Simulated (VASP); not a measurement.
A 63-atom supercell of GaAs (zinc blende) holds Si on the As site with a neighbouring Ga vacancy in charge state -2. It is relaxed twice, once without spin polarisation (0 μB) and once spin-polarised with the total moment held at 2 μB. Calculation: PBE GGA, VASP's PBE PAW potentials (set 64) (plane waves; VASP 6.6.1). Settings: PREC = Normal, LREAL = Auto, ISYM = 0, NELECT = 254.0, EDIFF = 1E-5, 400 eV cut-off, 1×1×1 Γ-centred mesh, Gaussian smearing of 0.050 eV, potentials Ga As Si.

The cell is charged, with a uniform compensating background. The supercell is sampled at Γ alone, which is coarse: total energies, pressure and levels can be off, energies of defects by several tenths of an eV.

### Question
Which spin state lies lower in this cell at Γ alone, and by how much?

### Answer
The state with 0 μB lies lower, by 0.09 eV. This is less than the possible error of sampling at Γ alone, so the order isn't settled for the isolated defect.

The cell is a supercell with a defect, built from GaAs (zinc blende).
